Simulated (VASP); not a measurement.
**A VASP 6.6.1 single-point calculation on KCaI₃**

INCAR

```
IBRION = -1
ISMEAR = -1
ALGO = Damped
GGA = PS
ENCUT = 520
LASPH = .TRUE.
NELM = 120
PREC = Accurate
SIGMA = 0.02
ISIF = 2
TIME = 0.5
EDIFF = 1E-7
NSW = 0
LREAL = .FALSE.
LWAVE = .FALSE.
NBANDS = 28
LCHARG = .FALSE.
```

KPOINTS

```
KPOINTS created by Atomic Simulation Environment
0
Gamma
4 4 4
0 0 0
```

POSCAR

```
K  Ca I
 1.0000000000000000
     6.1410212709107936    0.0000000000000000    0.0000000000000000
     0.0000000000000000    6.1410212709107936    0.0000000000000000
     0.0000000000000000    0.0000000000000000    6.1410212709107936
 K   Ca  I
   1   1   3
Cartesian
  0.0000000000000000 -0.0000000000000000  0.0000000000000000
  3.0705106354553968  3.0705106354553968  3.0705106354553968
  3.0705106354553968  3.0705106354553968  0.0000000000000000
  3.0705106354553968  0.0000000000000000  3.0705106354553968
  0.0000000000000000  3.0705106354553968  3.0705106354553968
```

The recommended PBE PAW datasets give the neutral cell 40 valence electrons.

Command

```
mpirun -np 1 vasp_std
```

Question: How does this run end, and what does it give?

Answer: It didn't converge.

OSZICAR

```
N       E                     dE             d eps       ncg     rms           ort
DAV:   1     0.468130627925E+03    0.46813E+03   -0.15754E+04   280   0.124E+03
DAV:   2     0.109788369119E+03   -0.35834E+03   -0.34828E+03   280   0.365E+02
DAV:   3     0.242156267848E+02   -0.85573E+02   -0.83450E+02   280   0.170E+02
DAV:   4    -0.909580345271E+00   -0.25125E+02   -0.24684E+02   280   0.965E+01
DAV:   5    -0.980738162477E+01   -0.88978E+01   -0.87302E+01   280   0.487E+01
SDA:   6    -0.942440311047E+01    0.38298E+00   -0.66540E+01   280   0.133E+02   0.000E+00
DMP:   7    -0.137107779677E+02   -0.42864E+01   -0.22674E+01   280   0.326E+01   0.383E+01
DMP:   8    -0.150101760220E+02   -0.12994E+01   -0.66984E+00   280   0.116E+01   0.543E+00
DMP:   9    -0.154358397222E+02   -0.42566E+00   -0.34872E+00   280   0.602E+00   0.286E+00
DMP:  10    -0.156569172091E+02   -0.22108E+00   -0.19838E+00   280   0.343E+00   0.162E+00
...
DMP: 112    -0.158926652896E+02   -0.22813E-04   -0.22281E-04   280   0.295E-04   0.452E-04
DMP: 113    -0.158926875155E+02   -0.22226E-04   -0.21731E-04   280   0.288E-04   0.441E-04
DMP: 114    -0.158927091937E+02   -0.21678E-04   -0.21221E-04   280   0.281E-04   0.430E-04
DMP: 115    -0.158927303644E+02   -0.21171E-04   -0.20727E-04   280   0.275E-04   0.420E-04
DMP: 116    -0.158927510425E+02   -0.20678E-04   -0.20226E-04   280   0.268E-04   0.410E-04
DMP: 117    -0.158927712225E+02   -0.20180E-04   -0.19749E-04   280   0.262E-04   0.400E-04
DMP: 118    -0.158927909267E+02   -0.19704E-04   -0.19310E-04   280   0.256E-04   0.391E-04
DMP: 119    -0.158928101943E+02   -0.19268E-04   -0.18878E-04   280   0.250E-04   0.382E-04
DMP: 120    -0.158928290312E+02   -0.18837E-04   -0.18451E-04   280   0.245E-04   0.373E-04
   1 F= -.15892829E+02 E0= -.15892829E+02  d E =-.685812E-12
```

Standard output (part)

```
POSCAR found type information on POSCAR K CaI
 POSCAR found :  3 types and       5 ions
 LDA part: xc-table for (Slater+PW92), standard interpolation
 POSCAR, INCAR and KPOINTS ok, starting setup
 WAVECAR not read
 entering main loop
 final diagonalization occupied
|     The electronic self-consistency was not achieved in the given           |
|     number of steps (NELM). The forces and other quantities evaluated       |
|     might not be reliable so examine the results carefully. If you find     |
|     spurious results, we suggest increasing NELM, if you were close to      |
|     convergence or switching to a different ALGO or adjusting the           |
|     density mixing parameters otherwise.                                    |
```

Run time: the VASP run behind this (5 atoms in its input) lasted 7.4 min of wall time on one MPI rank of Intel Xeon Platinum 8488C. The host was shared with other jobs.
